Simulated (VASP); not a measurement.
Input:

```
Au
1.0
    0.00000     2.04045     2.04045
    2.04045     0.00000     2.04045
    2.04045     2.04045     0.00000
Au
1
Direct
  0.00000   0.00000   0.00000
```

Calculation: PBEsol GGA, VASP's PBE PAW potentials (set 64) (plane waves; VASP 6.6.1). Settings: 480 eV cut-off, 14×14×14 Γ-centred mesh, first-order Methfessel-Paxton smearing of 0.10 eV, potentials Au.

Stress in GPa, positive for a compressed cell; the cube axes lie along x, y and z, and the ions stay on their sites.

| strain | σxx | σyy | σzz |
|---|---|---|---|
| none | 0.00 | 0.00 | 0.00 |
| εxx = -0.5 %, εyy = -0.5 % | 1.89 | 1.89 | 1.71 |
| εzz = -1.5 % | 2.64 | 2.64 | 3.11 |
| εxx = -1.0 % | 2.06 | 1.72 | 1.72 |
| εxx = +2.0 %, εyy = +2.0 %, εzz = +2.0 % | -8.88 | -8.88 | -8.88 |
| εyy = -0.5 % | 0.84 | 1.03 | 0.84 |
| εyy = +2.0 % | -3.13 | -3.71 | -3.13 |

Fit C11 and C12 to these rows, and predict the stress for εyy = -4.0 %, εzz = -4.0 %.

Least squares on Δσ_i = −C11 ε_i − C12 (ε_j + ε_k) over all components shown gives C11 = 174 GPa and C12 = 143 GPa, and so σxx, σyy, σzz = 11.44, 12.68, 12.68 GPa. The run gave 17.53, 18.65, 18.65 GPa; the difference is mostly non-linear. The fit leans on the cells stretched by 2 %, where gold is softer, so its C11 and C12 are effective values that lie well below the elastic constants at zero strain, which the rows at -0.5 % show better.

Left out are shears, moved atoms, failed runs and, from the fit, strains over 2.5 %.

The compound is Au in the fcc structure.
